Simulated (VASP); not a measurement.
Computed with PBEsol GGA, VASP's PBE PAW potentials (set 64) (plane waves; VASP).

Input for VASP

File POSCAR:
```
ZnCu2GeS4
1.0
 -2.6863960000   2.6863960000   5.3812090000
  2.6863960000  -2.6863960000   5.3812090000
  2.6863960000   2.6863960000  -5.3812090000
Cu Zn Ge S
2 1 1 4
direct
  0.0000000000   0.0000000000   0.0000000000
  0.7500000000   0.2500000000   0.5000000000
  0.2500000000   0.7500000000   0.5000000000
  0.5000000000   0.5000000000   0.0000000000
  0.6290000000   0.6280000000   0.5130000000
  0.1150000000   0.1160000000   0.4870000000
  0.3720000000   0.8850000000   0.0010000000
  0.8840000000   0.3710000000   0.9990000000
```

### KPOINTS
```
Automatic mesh
0
Gamma
4 4 4
0 0 0
```

### INCAR
```
SYSTEM = ZnCu2GeS4
PREC = Accurate
ENCUT = 300
EDIFF = 1E-6
NELM = 100
ALGO = Normal
LREAL = .FALSE.
LASPH = .TRUE.
ISMEAR = 0
SIGMA = 0.1
GGA = PS
LMAXMIX = 4
LWAVE = .FALSE.
LCHARG = .FALSE.
ISIF = 2
```

POTCAR, in this order: Cu Zn Ge_d S (PBE.64 set). Program: vasp_std.

Output

OUTCAR:
```
 ion  position               nearest neighbor table
   1  0.000  0.000  0.000-   5 2.31   6 2.31   7 2.31   8 2.31
   2  0.750  0.250  0.500-   5 2.31   6 2.31   7 2.31   8 2.31
   3  0.250  0.750  0.500-   8 2.31   5 2.31   6 2.31   7 2.31
   4  0.500  0.500  0.000-   5 2.39   7 2.39   8 2.39   6 2.39
   5  0.629  0.628  0.513-   2 2.31   1 2.31   3 2.31   4 2.39
   6  0.115  0.116  0.487-   2 2.31   1 2.31   3 2.31   4 2.39
   7  0.372  0.885  0.001-   2 2.31   1 2.31   3 2.31   4 2.39
   8  0.884  0.371  0.999-   2 2.31   1 2.31   3 2.31   4 2.39
  LATTYP: Found a body centered tetragonal cell.
 ALAT       =     5.3727920000
 C/A-ratio  =     2.0031331941
 Subroutine PRICEL returns:
 Original cell was already a primitive cell.
 Subroutine GETGRP returns: Found  4 space group operations
The static configuration has the point symmetry S_4 .
The dynamic configuration has the point symmetry S_4 .
 Subroutine INISYM returns: Found  4 space group operations
 Subroutine IBZKPT returns following result:
 Found     14 irreducible k-points:

 Following reciprocal coordinates:
            Coordinates               Weight
  0.000000  0.000000  0.000000      1.000000
  0.250000 -0.000000  0.000000      8.000000
...
```

**OSZICAR**
```
       N       E                     dE             d eps       ncg     rms          rms(c)
DAV:   1     0.582621259249E+03    0.58262E+03   -0.23522E+04  1366   0.187E+03
DAV:   2     0.640944189304E+02   -0.51853E+03   -0.50288E+03  1204   0.524E+02
DAV:   3    -0.321465847851E+02   -0.96241E+02   -0.94563E+02  1538   0.180E+02
DAV:   4    -0.387122441216E+02   -0.65657E+01   -0.64853E+01  1552   0.522E+01
DAV:   5    -0.390195094013E+02   -0.30727E+00   -0.30679E+00  1744   0.114E+01    0.198E+01
DAV:   6    -0.405350116948E+02   -0.15155E+01   -0.67605E+01  1773   0.126E+02    0.148E+01
DAV:   7    -0.360617382534E+02    0.44733E+01   -0.15648E+01  1576   0.110E+02    0.812E+00
DAV:   8    -0.364634692466E+02   -0.40173E+00   -0.10019E+01  1920   0.441E+01    0.559E+00
DAV:   9    -0.362500665562E+02    0.21340E+00   -0.36107E+00  1712   0.305E+01    0.178E+00
DAV:  10    -0.361997456615E+02    0.50321E-01   -0.30738E-01  1728   0.107E+01    0.438E-01
DAV:  11    -0.362036226905E+02   -0.38770E-02   -0.44133E-02  1656   0.124E+00    0.263E-01
DAV:  12    -0.362041856488E+02   -0.56296E-03   -0.68593E-03  1840   0.143E+00    0.234E-01
DAV:  13    -0.362037060076E+02    0.47964E-03   -0.14338E-03  1856   0.704E-01    0.161E-01
DAV:  14    -0.362034826954E+02    0.22331E-03   -0.13137E-03  1896   0.709E-01    0.788E-02
DAV:  15    -0.362035309277E+02   -0.48232E-04   -0.53121E-04  1744   0.261E-01    0.327E-02
DAV:  16    -0.362035136323E+02    0.17295E-04   -0.10284E-04  1928   0.186E-01    0.131E-02
DAV:  17    -0.362035146015E+02   -0.96918E-06   -0.25365E-05  1728   0.427E-02    0.839E-03
DAV:  18    -0.362035148479E+02   -0.24639E-06   -0.10521E-06   752   0.866E-03
   1 F= -.36203515E+02 E0= -.36202253E+02  d E =-.252284E-02
```

OUTCAR:
```
------------------------ aborting loop because EDIFF is reached ----------------------------------------
  FORCE on cell =-STRESS in cart. coord.  units (eV):
  Direction    XX          YY          ZZ          XY          YZ          ZX
  --------------------------------------------------------------------------------------
  Total       -5.2369957     -5.2369957     -5.6036056     -0.0000001      0.0000000      0.0000000
  in kB      -54.0148137    -54.0148137    -57.7960591     -0.0000007      0.0000000      0.0000000
  external PRESSURE =     -55.2752288 kB  Pullay stress =       0.0000000 kB
  volume of cell :      155.34
      direct lattice vectors                 reciprocal lattice vectors
    -2.686396000  2.686396000  5.381209000     0.000000000  0.186122969  0.092915923
     2.686396000 -2.686396000  5.381209000     0.186122969  0.000000000  0.092915923
     2.686396000  2.686396000 -5.381209000     0.186122969  0.186122969  0.000000000
  FREE ENERGIE OF THE ION-ELECTRON SYSTEM (eV)
  ---------------------------------------------------
  free  energy   TOTEN  =       -36.2035148479 eV

  energy  without entropy=      -36.2009920101  energy(sigma->0) =      -36.20225343
```
(Selected blocks of OUTCAR.)

At this cut-off the stress carries a Pulay error, which pulls relaxed volumes low.

The structure was generated: ZnCu2GeS4 was put into an ordered model structure, which need not be its known phase. The cell was not relaxed at this level. The run is one of a series of settings (GGA = PS against the base run), some of them coarse on purpose.
